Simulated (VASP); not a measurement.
Calculation: LDA (Ceperley-Alder, Perdew-Zunger), VASP's LDA PAW potentials (set 64) (plane waves; VASP).

VASP input:

### INCAR
```
# general
SYSTEM  = ZnS
PREC    = Accurate
ENCUT   = 500
LREAL   = .FALSE.
LASPH   = .TRUE.   # aspherical one-centre terms

# electronic loop
EDIFF   = 1E-6
NELM    = 100   # most electronic steps
ALGO    = Normal
LMAXMIX = 4   # l cut-off of mixed one-centre charges

# smearing
ISMEAR  = 0   # Gaussian
SIGMA   = 0.05   # width (eV)

# ions
IBRION  = 2   # conjugate gradients
NSW     = 40
ISIF    = 3   # ions, shape and volume
EDIFFG  = -0.02   # ionic stop
PSTRESS = 450

# output
LWAVE   = .FALSE.
LCHARG  = .FALSE.
```

**KPOINTS**
```
kpoints
0
Gamma
8 8 4
0 0 0
```

**POSCAR**
```
ZnS
1
    1.6829292145    -2.9149182255     0.0000000000
    1.6829292145     2.9149182255     0.0000000000
    0.0000000000     0.0000000000     5.7279897857
Zn S
2 2
Direct
  0.6666670000   0.3333330000   0.5059479629
  0.3333330000   0.6666670000   0.0059479629
  0.6666670000   0.3333330000   0.8690520371
  0.3333330000   0.6666670000   0.3690520371
```

POTCAR, in this order: Zn S (LDA.64 set). Program: vasp_std.

What VASP printed:

File OSZICAR:
```
       N       E                     dE             d eps       ncg     rms          rms(c)
DAV:   1     0.245348310055E+03    0.24535E+03   -0.17628E+04  1320   0.215E+03
DAV:   2     0.622273954664E+01   -0.23913E+03   -0.23327E+03  1368   0.401E+02
DAV:   3    -0.151446144643E+02   -0.21367E+02   -0.21286E+02  1554   0.126E+02
DAV:   4    -0.156273307730E+02   -0.48272E+00   -0.48219E+00  1584   0.192E+01
DAV:   5    -0.156365934010E+02   -0.92626E-02   -0.92616E-02  1576   0.263E+00    0.196E+01
DAV:   6    -0.144610456657E+02    0.11755E+01   -0.29640E+00  1682   0.596E+01    0.139E+01
DAV:   7    -0.144583001865E+02    0.27455E-02   -0.34994E+00  1350   0.134E+01    0.455E+00
DAV:   8    -0.144085052326E+02    0.49795E-01   -0.11207E-01  1530   0.256E+00    0.160E+00
DAV:   9    -0.143913597638E+02    0.17145E-01   -0.72041E-02  1410   0.179E+00    0.381E-01
DAV:  10    -0.143915423536E+02   -0.18259E-03   -0.22351E-03  1604   0.416E-01    0.357E-01
DAV:  11    -0.143916606195E+02   -0.11827E-03   -0.20195E-04  1968   0.354E-01    0.122E-01
DAV:  12    -0.143915480209E+02    0.11260E-03   -0.34823E-04  2006   0.474E-01    0.151E-01
DAV:  13    -0.143915532458E+02   -0.52250E-05   -0.68022E-05  1554   0.551E-02    0.742E-02
DAV:  14    -0.143915544464E+02   -0.12006E-05   -0.16664E-06  1048   0.112E-02    0.935E-02
DAV:  15    -0.143915523006E+02    0.21458E-05   -0.26791E-06  1134   0.121E-02    0.576E-03
DAV:  16    -0.143915522393E+02    0.61315E-07   -0.36163E-07   822   0.671E-03
   1 F= 0.13927863E+01 E0= 0.13927863E+01  d E =0.139279E+01
```

OUTCAR:
```
------------------------ aborting loop because EDIFF is reached ----------------------------------------
  FORCE on cell =-STRESS in cart. coord.  units (eV):
  Direction    XX          YY          ZZ          XY          YZ          ZX
  --------------------------------------------------------------------------------------
  Total       15.7582916     15.7582843     15.7702749      0.0000000      0.0000000      0.0000000
  in kB      449.2574210    449.2572115    449.5990546      0.0000000      0.0000000      0.0000000
  external PRESSURE =      -0.6287710 kB  Pullay stress =     450.0000000 kB
  volume of cell :       56.20
      direct lattice vectors                 reciprocal lattice vectors
     1.682929215 -2.914918226  0.000000000     0.297101028 -0.171531399  0.000000000
     1.682929215  2.914918226  0.000000000     0.297101028  0.171531399  0.000000000
     0.000000000  0.000000000  5.727989786     0.000000000  0.000000000  0.174581317
  FREE ENERGIE OF THE ION-ELECTRON SYSTEM (eV)
  ---------------------------------------------------
  free  energy   TOTEN  =       -14.3915522393 eV

  energy  without entropy=      -14.3915522393  energy(sigma->0) =      -14.39155224
  enthalpy is  TOTEN    =         1.3927863037 eV   P V=       15.7843385430

 reached required accuracy - stopping structural energy minimisation
```
(Selected blocks of OUTCAR.)

File OUTCAR:
```
 val. band max:        5.9677658133   @ k =   0.0000   0.0000   0.0000

 cond. band min:       8.5184331548   @ k =   0.3750   0.2500   0.0000


 Fermi energy:         6.2345041841

 k-point     1 :       0.0000    0.0000    0.0000
  band No.  band energies     occupation
      1     -10.2760      2.00000
      2      -8.6465      2.00000
      3      -2.7641      2.00000
      4      -2.6019      2.00000
      5      -2.6019      2.00000
      6      -2.5347      2.00000
      7      -2.4448      2.00000
      8      -2.4448      2.00000
      9      -1.8288      2.00000
     10      -1.8288      2.00000
     11      -1.6743      2.00000
     12      -1.6743      2.00000
     13      -1.4112      2.00000
     14       4.5096      2.00000
     15       4.5096      2.00000
     16       5.5088      2.00000
     17       5.9678      2.00000
     18       5.9678      2.00000
     19       9.3163      0.00000
     20       9.7680      0.00000
     21      11.5275      0.00000
     22      11.8228      0.00000

 k-point     2 :       0.1250   -0.0000    0.0000
  band No.  band energies     occupation
      1     -10.0930      2.00000
      2      -8.5316      2.00000
      3      -2.7194      2.00000
      4      -2.6582      2.00000
      5      -2.5709      2.00000
      6      -2.4519      2.00000
      7      -2.3929      2.00000
      8      -2.3914      2.00000
      9      -1.8665      2.00000
     10      -1.8279      2.00000
     11      -1.6618      2.00000
     12      -1.6102      2.00000
     13      -1.3819      2.00000
     14       3.3624      2.00000
     15       4.0956      2.00000
     16       4.9200      2.00000
     17       5.3080      2.00000
     18       5.7488      2.00000
     19       9.8736      0.00000
     20      10.4294      0.00000
     21      11.4731      0.00000
     22      12.2088      0.00000

 k-point     3 :       0.2500   -0.0000    0.0000
  band No.  band energies     occupation
      1      -9.5886      2.00000
...
```

The compound is ZnS in the wurtzite structure, the high-temperature form. It was relaxed first under an external pressure of 45 GPa. At such a pressure real ZnS takes the rock-salt structure, so the compressed wurtzite cell here is hypothetical: the relaxation stays in the structure it started from.
